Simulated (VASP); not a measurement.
Computed with PBE GGA with D3 dispersion (Becke-Johnson damping), VASP's PBE PAW potentials (set 64) (plane waves; VASP).

The input files of a VASP run:

KPOINTS:
```
Automatic mesh
0
Gamma
4 4 1
0 0 0
```

### POSCAR
```
Ge(111) with 4 H
28.9679970
  0.2812023903   0.0000000000   0.0000000000
 -0.1406011952   0.2435284014   0.0000000000
  0.0000000000   0.0000000000   1.0000000000
Ge H
32 8
Cartesian
  0.0000000000   0.0000000000   0.3163257696
  0.0000001406   0.0811760526   0.3436576464
  0.0000001406   0.0811760526   0.4291246505
  0.0703004570   0.0405881481   0.4573289283
  0.0703004570   0.0405881481   0.5426710717
  0.0000000000   0.0000000000   0.5708753495
  0.0000000000   0.0000000000   0.6563423536
  0.0000001406   0.0811760526   0.6836742304
  0.2109017928   0.1217642007   0.3163257696
 -0.0703004570   0.2029402533   0.3436576464
 -0.0703004570   0.2029402533   0.4291246505
 -0.0000001406   0.1623523487   0.4573289283
 -0.0000001406   0.1623523487   0.5426710717
 -0.0703005976   0.1217642007   0.5708753495
 -0.0703005976   0.1217642007   0.6563423536
 -0.0703004570   0.2029402533   0.6836742304
  0.1406011952   0.0000000000   0.3163257696
  0.1406013358   0.0811760526   0.3436576464
  0.1406013358   0.0811760526   0.4291246505
  0.2109016522   0.0405881481   0.4573289283
  0.2109016522   0.0405881481   0.5426710717
  0.1406011952   0.0000000000   0.5708753495
  0.1406011952   0.0000000000   0.6563423536
  0.1406013358   0.0811760526   0.6836742304
  0.0703005976   0.1217642007   0.3163257696
  0.0703007382   0.2029402533   0.3436576464
  0.0703007382   0.2029402533   0.4291246505
  0.1406010546   0.1623523487   0.4573289283
  0.1406010546   0.1623523487   0.5426710717
  0.0703005976   0.1217642007   0.5708753495
  0.0703005976   0.1217642007   0.6563423536
  0.0703007382   0.2029402533   0.6836742304
  0.0000000000   0.0000000000   0.2621932257
 -0.0703005976   0.1217642007   0.2621932257
  0.1406011952   0.0000000000   0.2621932257
  0.0703005976   0.1217642007   0.2621932257
 -0.0703004570   0.2029402533   0.7378067743
  0.0000001406   0.0811760526   0.7378067743
  0.0703007382   0.2029402533   0.7378067743
  0.1406013358   0.0811760526   0.7378067743
```

**INCAR**
```
# general
SYSTEM  = Ge(111) with 4 H
PREC    = Normal
ENCUT   = 450
LREAL   = Auto
LASPH   = .TRUE.
SYMPREC = 1E-4

# electronic loop
EDIFF   = 1E-6
NELM    = 100
NELMIN  = 4
ALGO    = Normal
LMAXMIX = 4

# smearing
ISMEAR  = 0
SIGMA   = 0.05

# functional
GGA     = PE
IVDW    = 12

# output
LWAVE   = .FALSE.
LCHARG  = .FALSE.
LORBIT  = 11
LVHAR   = .TRUE.

# other
LDIPOL  = .TRUE.
IDIPOL  = 3
DIPOL   = 0.5 0.5 0.5
```

POTCAR, in this order: Ge H (PBE.64 set). Program: vasp_std. Read from the step before: WAVECAR.

Q: What will the output report for the number of irreducible k-points (NKPTS), largest plane-wave count, number of space-group operations, FFT grid (NGX, NGY, NGZ)?

A: 
| Item | Value |
|---|---|
| number of irreducible k-points (NKPTS) | 4 |
| largest plane-wave count | 36126 |
| number of space-group operations | 12 |
| FFT grid (NGX, NGY, NGZ) | 42 × 42 × 150 |

The cell is a thin slab with vacuum, built from Ge (diamond).
